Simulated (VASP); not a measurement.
# Ti3Sn2O10 (P1) in VASP: single point with PBEsol

Aim: the single point of Ti3Sn2O10 with PBEsol.

Everything below comes from runs of VASP 6.6.1. Logs are shortened: lines on timing, memory, paths and dates and some standing lists are left out, and cuts for length are marked.

## 1. The cell of the first run

The typed cell holds 15 atoms: a = 4.940 Å, b = 6.033 Å, c = 6.083 Å, α = 84.72°, β = 66.58°, γ = 70.78°.

## 2. Single point, PBEsol

Contents of INCAR:

```
  ALGO = Normal
  EDIFF = 1E-6
  ENCUT = 910
  GGA = PS
  GGA_COMPAT = False
  ISIF = 2
  ISMEAR = 0
  ISYM = 0
  LASPH = True
  LCHARG = False
  LREAL = Auto
  LWAVE = False
  NBANDS = 75
  NELM = 120
  PREC = Accurate
  SIGMA = 0.1
```

Contents of KPOINTS:

```
Automatic mesh
0
Gamma
  2 2 2
  0.5 0.5 0.5
```

Contents of POSCAR:

```
Ti3Sn2O10
1.0
   -4.9352516110     -0.2021527795     -0.0724054976
   -2.2292702772      4.9517288639      2.6291155088
   -2.4389549133      2.2835225898     -5.0832319694
O Ti Sn
10 3 2
Direct
    0.6442320659      0.2759513468      0.9120734951
    0.3431275768      0.4686689501      0.4187638406
    0.7782590708      0.6371624280      0.1461061401
    0.4892197473      0.9357800961      0.7193360523
    0.0089143342      0.1631693526      0.2919874102
    1.0316617907      0.8225045807      0.7172454498
    0.5850160168      0.0300800335      0.3166557514
    0.1471285032      0.3441269127      0.8342918892
    0.7093278770      0.5211971334      0.5717872350
    0.3019269523      0.7263081590      0.0673387133
    0.5641232866      0.2337842532      0.5626811533
    0.7455279533      0.6332134546      0.8437188426
    0.4521367819      0.7666703109      0.4607087758
   -0.0009196205      1.0317229473      0.9907778820
    0.1977014520      0.4198949338      0.1602210278
```

Potentials or basis: VASP PAW PBE potentials, release 64 (O_h, Ti_sv, Sn_d).

Command:

```sh
cat potpaw_PBE.64/O_h/POTCAR potpaw_PBE.64/Ti_sv/POTCAR potpaw_PBE.64/Sn_d/POTCAR > POTCAR
mpirun -np 1 vasp_std > vasp.out
```

OUTCAR:

```text
EDIFF = 1E-6
   ENCUT = 910
   GGA = PS
   ISIF = 2
   ISMEAR = 0
   ISYM = 0
   LASPH = True
   LREAL = Auto
   NELM = 120
   PREC = Accurate

 ion  position               nearest neighbor table
   1  0.644  0.276  0.912-  15 2.06  14 2.08
   2  0.343  0.469  0.419-  11 1.87  15 2.05  13 2.10
   3  0.778  0.637  0.146-  12 1.91  13 1.97  15 2.09
   4  0.489  0.936  0.719-  11 2.03  13 2.05  12 2.12  14 2.24
   5  0.009  0.163  0.292-  15 2.01  14 2.09  11 2.09
   6  0.032  0.823  0.717-  13 1.98  12 1.98  14 2.10
   7  0.585  0.030  0.317-  13 1.92  11 1.97  14 2.21
   8  0.147  0.344  0.834-  11 2.00  12 2.15  15 2.20  14 2.24
   9  0.709  0.521  0.572-  13 1.88  12 1.94  11 2.10  15 2.64
  10  0.302  0.726  0.067-  12 1.98  15 2.05  14 2.11
  11  0.564  0.234  0.563-   2 1.87   7 1.97   8 2.00   4 2.03   5 2.09   9 2.10
  12  0.746  0.633  0.844-   3 1.91   9 1.94  10 1.98   6 1.98   4 2.12   8 2.15  15 3.22
  13  0.452  0.767  0.461-   9 1.88   7 1.92   3 1.97   6 1.98   4 2.05   2 2.10  14 3.29
  14  0.999  0.032  0.991-   1 2.08   5 2.09   6 2.10  10 2.11   7 2.21   4 2.24   8 2.24  15 3.20
                            13 3.29  15 3.65  15 3.66
  15  0.198  0.420  0.160-   5 2.01   2 2.05  10 2.05   1 2.06   3 2.09   8 2.20   9 2.64  14 3.20
                            12 3.22  14 3.65  14 3.66

IMPORTANT INFORMATION: All symmetrisations will be switched off!
NOSYMM: (Re-)initialisation of all symmetry stuff for point group C_1.

----------------------------------------------------------------------------------------

                                     Primitive cell

  volume of cell :     156.9348

  direct lattice vectors                    reciprocal lattice vectors
    -4.935251611 -0.202152779 -0.072405498    -0.198645698 -0.113067257  0.044518186
    -2.229270277  4.951728864  2.629115509    -0.007601429  0.158731068  0.074953401
    -2.438954913  2.283522590 -5.083231969    -0.001102054  0.083708359 -0.158592450

  length of vectors
     4.939920725  6.033366645  6.082945318     0.232865169  0.175702436  0.179331729

  position of ions in fractional coordinates (direct lattice)
     0.644232066  0.275951347  0.912073495
     0.343127577  0.468668950  0.418763841
     0.778259071  0.637162428  0.146106140
     0.489219747  0.935780096  0.719336052
     0.008914334  0.163169353  0.291987410
     0.031661791  0.822504581  0.717245450
     0.585016017  0.030080033  0.316655751
     0.147128503  0.344126913  0.834291889
     0.709327877  0.521197133  0.571787235
     0.301926952  0.726308159  0.067338713
     0.564123287  0.233784253  0.562681153
     0.745527953  0.633213455  0.843718843
     0.452136782  0.766670311  0.460708776
     0.999080380  0.031722947  0.990777882
[... 90 lines left out ...]
     AMIX_MAG =   1.60;   BMIX_MAG =  1.00
  volume/ion in A,a.u.               =      10.46        70.60
  Fermi-wavevector in a.u.,A,eV,Ry     =   1.513476  2.860055 31.165645  2.290610
  Thomas-Fermi vector in A             =   2.623262
   LORBIT       =      0    0 simple, 1 ext, 2 COOP (PROOUT), +10 PAW based schemes
   GGA     = PS    functional components
   LHFCALC =     F    Hartree Fock is set to
   AEXX    =    0.0000 exact exchange contribution
   IVDW    =     0    specifies the selected vdW correction
   LEPSILON=     F    determine dielectric tensor
   LRPA    =     F    only Hartree local field effects (RPA)
 non-spin polarized calculation
 Gauss-broadening in eV      SIGMA  =   0.10
  energy-cutoff  :      910.00
  volume of cell :      156.93
 maximum number of plane-waves:      9797
 NGX is ok and might be reduce to    50
   NGX = 25   NGY = 29   NGZ = 29

 number of electron     124.0000002 magnetization

 Free energy of the ion-electron system (eV)
  ---------------------------------------------------
  ext. energy  EPLUGINS =         0.00000000
  ---------------------------------------------------
  free energy    TOTEN  =      -121.39664096 eV

  energy without entropy =     -121.39664096  energy(sigma->0) =     -121.39664096

 E-fermi :   6.9027     XC(G=0): -11.9821

 val. band max:        6.3059879110   @ k =   0.2500  -0.2500   0.2500
 cond. band min:       9.0282871586   @ k =  -0.2500   0.2500   0.2500
 fundamental gap:      2.7222992476
 Fermi energy:         6.9027075967

 k-point     1 :       0.2500    0.2500    0.2500
  band No.  band energies     occupation
      1     -49.9244      2.00000
      2     -49.8244      2.00000
      3     -49.8096      2.00000
      4     -26.4399      2.00000
      5     -26.3171      2.00000
      6     -26.2770      2.00000
[... 297 lines left out ...]
     73      11.3074      0.00000
     74      11.3843      0.00000
 [bands above 74 left out]

------------------------ aborting loop because EDIFF is reached ----------------------------------------

  FORCE on cell =-STRESS in cart. coord.  units (eV):
  Direction    XX          YY          ZZ          XY          YZ          ZX
  --------------------------------------------------------------------------------------
  -------------------------------------------------------------------------------------
  Total        0.2577942      0.2648203      0.3641520      0.0941143      0.0679969      0.0981975
  in kB        2.6318698      2.7036007      3.7176968      0.9608304      0.6941933      1.0025165
  external PRESSURE =       3.0177224 kB  Pullay stress =       0.0000000 kB

 VOLUME and BASIS-vectors are now :
 -----------------------------------------------------------------------------
  energy-cutoff  :      910.00
  volume of cell :      156.93
      direct lattice vectors                 reciprocal lattice vectors
    -4.935251611 -0.202152779 -0.072405498    -0.198645698 -0.113067257  0.044518186
    -2.229270277  4.951728864  2.629115509    -0.007601429  0.158731068  0.074953401
    -2.438954913  2.283522590 -5.083231969    -0.001102054  0.083708359 -0.158592450

 POSITION                                       TOTAL-FORCE (eV/Angst)
 -----------------------------------------------------------------------------------
     -6.01912      3.31894     -3.95742        -0.004309     -0.015660      0.030259
     -3.75956      3.20761     -0.92133         0.011043      0.032877      0.018234
     -5.61766      3.33137      0.87613        -0.006210      0.011007      0.008419
     -6.25496      6.17745     -1.23170        -0.011434      0.004918     -0.010345
     -1.11989      1.47293     -1.05589        -0.015707     -0.000872     -0.031981
     -3.73917      5.70427     -1.48576         0.017249     -0.001046      0.011298
     -3.72657      0.75378     -1.57291         0.014127      0.003760      0.024541
     -3.52807      3.57941     -3.34680         0.016842      0.005878      0.021274
     -6.05716      3.74312     -1.58760        -0.036982     -0.033042     -0.006334
     -3.27346      3.68922      1.54539        -0.011378      0.029953     -0.012384
     -4.67761      2.32849     -2.28644        -0.045290     -0.031301     -0.038010
     -7.14876      4.91144     -2.67801         0.009256     -0.010664     -0.030268
     -5.06417      4.75698     -0.35896         0.055625      0.018252      0.048270
     -7.41789      2.21758     -5.02529         0.004916      0.005054     -0.013793
     -2.30254      2.40511      0.27520         0.002252     -0.019115     -0.019179
 -----------------------------------------------------------------------------------
    total drift:                                0.002421     -0.005246     -0.006923

  FREE ENERGIE OF THE ION-ELECTRON SYSTEM (eV)
  ---------------------------------------------------
  free  energy   TOTEN  =      -121.3966409611 eV

  energy  without entropy=     -121.3966409611  energy(sigma->0) =     -121.39664096
```

OSZICAR:

```text
N       E                     dE             d eps       ncg     rms          rms(c)
DAV:   1     0.259380021879E+04    0.25938E+04   -0.80947E+04   635   0.334E+03
DAV:   2     0.604029391764E+03   -0.19898E+04   -0.19164E+04   600   0.951E+02
DAV:   3    -0.293062993854E+02   -0.63334E+03   -0.58863E+03   836   0.354E+02
DAV:   4    -0.146682722197E+03   -0.11738E+03   -0.11605E+03   858   0.150E+02
DAV:   5    -0.151961831043E+03   -0.52791E+01   -0.52486E+01   952   0.323E+01    0.406E+01
DAV:   6    -0.121226092245E+03    0.30736E+02   -0.15592E+02   997   0.977E+01    0.156E+01
DAV:   7    -0.121979598880E+03   -0.75351E+00   -0.39288E+01   832   0.326E+01    0.112E+01
DAV:   8    -0.121412072528E+03    0.56753E+00   -0.27804E+00   856   0.106E+01    0.562E+00
DAV:   9    -0.121427631443E+03   -0.15559E-01   -0.10140E+00   928   0.541E+00    0.222E+00
DAV:  10    -0.121397016005E+03    0.30615E-01   -0.23681E-01   856   0.333E+00    0.805E-01
DAV:  11    -0.121399006773E+03   -0.19908E-02   -0.70141E-02   904   0.189E+00    0.441E-01
DAV:  12    -0.121397542382E+03    0.14644E-02   -0.93882E-03   880   0.828E-01    0.303E-01
DAV:  13    -0.121396763534E+03    0.77885E-03   -0.94948E-03   880   0.480E-01    0.107E-01
DAV:  14    -0.121396624702E+03    0.13883E-03   -0.99006E-04   840   0.204E-01    0.584E-02
DAV:  15    -0.121396638363E+03   -0.13661E-04   -0.41514E-04   928   0.106E-01    0.237E-02
DAV:  16    -0.121396641515E+03   -0.31520E-05   -0.62416E-05   816   0.482E-02    0.143E-02
DAV:  17    -0.121396640605E+03    0.90947E-06   -0.20196E-05   912   0.256E-02    0.554E-03
DAV:  18    -0.121396640961E+03   -0.35592E-06   -0.43102E-06   616   0.127E-02
   1 F= -.12139664E+03 E0= -.12139664E+03  d E =-.813155E-17
```

Run time: 3.5 min. Hardware: 1 thread of AMD EPYC 9R45 (Zen 5), shared host; peak memory 0.41 GiB.

Results:

```
Free energy            : -121.3966 eV
Pressure               : 0.3 GPa
Largest force          : 0.076 eV/Å
Band gap on the k mesh : 2.72 eV (least direct gap 2.73 eV)
```

Forces on the atoms (eV/Å):
```
O   -0.004 -0.016  0.030
O    0.011  0.033  0.018
O   -0.006  0.011  0.008
O   -0.011  0.005 -0.010
O   -0.016 -0.001 -0.032
O    0.017 -0.001  0.011
O    0.014  0.004  0.025
O    0.017  0.006  0.021
O   -0.037 -0.033 -0.006
O   -0.011  0.030 -0.012
Ti  -0.045 -0.031 -0.038
Ti   0.009 -0.011 -0.030
Ti   0.056  0.018  0.048
Sn   0.005  0.005 -0.014
Sn   0.002 -0.019 -0.019
```

Levels at points of the mesh, in eV from the valence-band top:
| k point | band 58 | band 59 | band 60 | band 61 | band 62 | band 63 | band 64 | band 65 | band 66 | band 67 |
| --- | --- | --- | --- | --- | --- | --- | --- | --- | --- | --- |
| (0.25, 0.25, 0.25) | -0.61 | -0.47 | -0.33 | -0.16 | -0.03 | 2.83 | 3.03 | 3.15 | 3.32 | 3.39 |

Caveat: the k points lie up to 0.73 Å⁻¹ apart; the PAW data sets were made with another functional, which shifts forces and pressure a little; spin-orbit coupling is left out, which moves the levels of the heavy elements; a shifted mesh leaves out Γ, where band edges can lie.
